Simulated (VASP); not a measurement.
OSZICAR of a VASP run on In$_{32}$P$_{33}$:

OSZICAR:
```
       N       E                     dE             d eps       ncg     rms          rms(c)
DAV:   1    -0.318556100087E+03   -0.31856E+03   -0.15060E+01   656   0.711E+00    0.125E+01
DAV:   2    -0.318715739659E+03   -0.15964E+00   -0.73880E-01   792   0.137E+00    0.852E+00
DAV:   3    -0.318681125609E+03    0.34614E-01   -0.28512E-02   776   0.292E-01    0.499E+00
DAV:   4    -0.318664376875E+03    0.16749E-01   -0.10174E-02   776   0.154E-01    0.276E+00
DAV:   5    -0.318658562568E+03    0.58143E-02   -0.39185E-03   768   0.895E-02    0.147E+00
DAV:   6    -0.318656458447E+03    0.21041E-02   -0.95957E-04   712   0.475E-02    0.783E-01
DAV:   7    -0.318655684078E+03    0.77437E-03   -0.29710E-04   752   0.283E-02    0.409E-01
DAV:   8    -0.318655411074E+03    0.27300E-03   -0.10701E-04   712   0.177E-02    0.209E-01
DAV:   9    -0.318655320117E+03    0.90957E-04   -0.38347E-05   548   0.109E-02    0.106E-01
DAV:  10    -0.318655292333E+03    0.27784E-04   -0.17324E-05   432   0.785E-03    0.513E-02
DAV:  11    -0.318655285381E+03    0.69523E-05   -0.80509E-06   416   0.512E-03
   1 F= -.31865529E+03 E0= -.31865529E+03  d E =-.199733E-07  mag=     1.0000
```

Q: Which electronic solver shows in the log?

A: It is blocked Davidson (ALGO = Normal, or the opening steps of other solvers). The INCAR had ALGO = Normal.

Q: How was spin treated?

A: Collinear spin (ISPIN = 2): the summary line carries one mag value, 1.00 μB in the cell.

Q: Can the final energy be trusted as converged?

A: The run converged. It stopped with EDIFF = 1E-5, NELM = 50 (HSE06 screened hybrid, plane waves, VASP's PBE PAW potentials (set 64)). This is a single-point run: the atoms were held fixed, so only the electronic steps converged, and the energy is not that of a structure relaxed at this level. The supercell is sampled at Γ alone, which is coarse: total energies, pressure and levels can be off, energies of defects by several tenths of an eV.

The cell is a supercell with a defect, built from InP (zinc blende): P_i. The cell's shape comes from a PBE relaxation. The total moment is imposed (NUPDOWN), so this need not be the lowest spin state.
